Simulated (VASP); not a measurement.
VASP runs on La2O3 (space group P-3m1) share one base input (PBE GGA, plane waves, VASP's PBE PAW potentials (set 64)) and change the settings named in each case.

POSCAR:
```
La2O3
3.9590820
  1.0000000000   0.0000000000   0.0000000000
 -0.5000000000   0.8660252553   0.0000000000
  0.0000000000   0.0000000000   1.5548947963
La O
2 3
Cart
  0.5000005000   0.2886747964   1.1720175017
 -0.0000005000   0.5773504589   0.3828772946
  0.5000005000   0.2886747964   0.5506037963
 -0.0000005000   0.5773504589   1.0042910000
  0.0000000000   0.0000000000   0.0000000000
```

### INCAR
```
# general
SYSTEM  = La2O3
PREC    = Accurate
ENCUT   = 400   # plane-wave cut-off (eV)
LREAL   = .FALSE.   # projection in real space or not
LASPH   = .TRUE.   # aspherical one-centre terms

# electronic loop
EDIFF   = 1E-6   # SCF stop (eV)
NELM    = 100
ALGO    = Normal
LMAXMIX = 6   # l cut-off of mixed one-centre charges

# smearing
ISMEAR  = 0   # Gaussian
SIGMA   = 0.01   # width (eV)

# functional
GGA     = PE   # PBE

# ions
ISIF    = 2

# output
LWAVE   = .FALSE.
LCHARG  = .FALSE.
```

KPOINTS:
```
Automatic mesh
0
Gamma
7 7 4
0 0 0
```

POTCAR, in this order: La O (PBE.64 set). Program: vasp_std.

Question: The input is changed, and against the base run the pressure drops by 4.73 GPa; the largest force rises by 0.105 eV/Å. Name the change that produced these shifts.
A) GGA = PS
B) GGA_COMPAT = .FALSE., LNONCOLLINEAR = .TRUE., LSORBIT = .TRUE., MAGMOM = 0.0 0.0 0.0 0.0 0.0 0.0 0.0 0.0 0.0 0.0 0.0 0.0 0.0 0.0 0.0, program vasp_ncl
C) KPOINTS 4×4×2 Γ-centred mesh

Answer: A, GGA = PS

At this cut-off the stress carries a Pulay error, which pulls relaxed volumes low.

The structure comes from a computed database's La2O3 entry; how it stands against other phases isn't given here. The cell was not relaxed at this level.
